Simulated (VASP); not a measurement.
Level of theory: PBEsol GGA, VASP's PBE PAW potentials (set 64) (plane waves; VASP 6.6.1). For the first row: Settings: 520 eV cut-off, 9×9×9 Γ-centred mesh, Gaussian smearing of 0.050 eV, potentials Be Se.

| system | energy (eV/atom) |
|---|---|
| BeSe (zinc blende) | -4.7250 |
| Be atom | -0.0227 |
| Se atom | -0.8513 |

Atoms are spin-polarised in a large box without symmetry, with the spin fixed by Hund's rule, and may not be in the lowest state of each functional; no zero-point energy is added.

Problem. What is the cohesive energy per atom of BeSe?

Solution. The references average (1×(-0.0227) + 1×(-0.8513))/2 = -0.4370 eV, so the cohesive energy is -0.4370 − (-4.7250) = 4.288 eV/atom.
